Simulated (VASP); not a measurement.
VASP runs on FeSi2 (atoms displaced from the space group 64 structure) share one base input (PBEsol GGA, plane waves, VASP's PBE PAW potentials (set 64)) and change the settings named in each case.

File POSCAR:
```
FeSi2
6.2364720
  0.7868479166  -0.6171470023   0.0000000000
  0.7868479166   0.6171470023   0.0000000000
  0.0000000000   0.0000000000   1.2426945876
Fe Si
8 16
Direct
  0.7907330000   0.2076440000   0.3188270000
  0.1942260000   0.8140330000   0.6867140000
  0.6830030000   0.3130120000   0.8226130000
  0.2869130000   0.6767840000   0.1904380000
  0.7078010000   0.7108820000   0.0056510000
  0.2864300000   0.2980220000  -0.0073140000
  0.7760340000   0.7720640000   0.5238140000
  0.2090470000   0.2308770000   0.5052850000
  0.5776650000   0.6475280000   0.7212240000
  0.4382790000   0.3201690000   0.2586720000
  0.8951280000   0.8315280000   0.2193440000
  0.0697950000   0.1763490000   0.7789130000
  0.6800140000   0.5796000000   0.2710610000
  0.3355930000   0.4131040000   0.7336870000
  0.8452410000   0.9070240000   0.7854150000
  0.1950670000   0.0833420000   0.2297590000
  0.8651940000   0.4115700000   0.5430790000
  0.1400620000   0.5970780000   0.4504610000
  0.6417580000   0.0810040000   0.0474770000
  0.3552890000   0.8998190000   0.9381710000
  0.4169950000   0.8765310000   0.4465620000
  0.6175200000   0.1470260000   0.5521570000
  0.0838420000   0.6424930000   0.9436010000
  0.9083710000   0.3625160000   0.0343900000
```

File KPOINTS:
```
Automatic mesh
0
Gamma
  4 4 3
```

INCAR:
```
# general
SYSTEM  = FeSi2
PREC    = Accurate
ENCUT   = 300
LREAL   = Auto   # projection in real space or not
LASPH   = .True.   # aspherical one-centre terms

# electronic loop
EDIFF   = 1E-6   # SCF stop (eV)
NELM    = 100
ALGO    = Normal   # blocked Davidson
LMAXMIX = 4   # l cut-off of mixed one-centre charges

# smearing
ISMEAR  = 0   # Gaussian
SIGMA   = 0.02   # width (eV)

# functional
GGA     = PS   # PBEsol

# ions
ISIF    = 2

# output
LWAVE   = .False.
LCHARG  = .False.
```

POTCAR, in this order: Fe Si (PBE.64 set). Program: vasp_std.

| change | E(σ→0) (eV/atom) | pressure (GPa) | largest force (eV/Å) | −TS (eV) |
|---|---|---|---|---|
| base run | -7.2441 | 3.58 | 3.502 | 0.0000 |
| EDIFF = 1E-09, ENCUT = 420, KPOINTS 6×6×5 Γ-centred mesh | -7.2475 | ___ | ___ | 0.0000 |
| EDIFF = 1E-04, ENCUT = 180, KPOINTS 3×3×3 Γ-centred mesh shifted by (0.5, 0.5, 0.5) | -6.9026 | -60.31 | 3.066 | 0.0000 |
| ENCUT = 150, GGA removed, KPOINTS 4×4×4 Γ-centred mesh, POTCAR Fe Si (LDA.64 set) | -5.8215 | -198.21 | 4.811 | -0.0001 |
| ENCUT = 210, SIGMA = 0.5, KPOINTS 4×4×4 Γ-centred mesh | -7.1568 | -15.71 | 3.108 | -0.6128 |
| ENCUT = 180, KPOINTS 1×1×1 Γ-centred mesh | -6.9027 | -62.51 | 3.348 | 0.0000 |
| GGA removed, ISMEAR = -1, SIGMA = 0.272, KPOINTS 4×4×4 Γ-centred mesh shifted by (0.5, 0.5, 0.5), POTCAR Fe Si (LDA.64 set) | -7.5308 | 0.39 | 2.974 | -1.9746 |

Q: Complete the blanks.

A: 
- EDIFF = 1E-09, ENCUT = 420, KPOINTS 6×6×5 Γ-centred mesh, pressure (GPa): 3.67
- EDIFF = 1E-09, ENCUT = 420, KPOINTS 6×6×5 Γ-centred mesh, largest force (eV/Å): 3.499

Energies of different potentials or functionals have different zeros.  The large negative pressures at 150 to 210 eV are mostly Pulay errors of the low cutoff, not real stresses.

Left out are runs that ran out of time, are held back, or changed the cell or the kind of run, fixed moments of cells without a moment, rows past the twelfth, gaps on odd meshes, pressures of charged cells and columns that move by less than the noise.

The structure comes from a computed database's FeSi2 entry. The cell was not relaxed at this level, its atoms were moved at random. The run is not spin-polarised, so no magnetic state was tried.
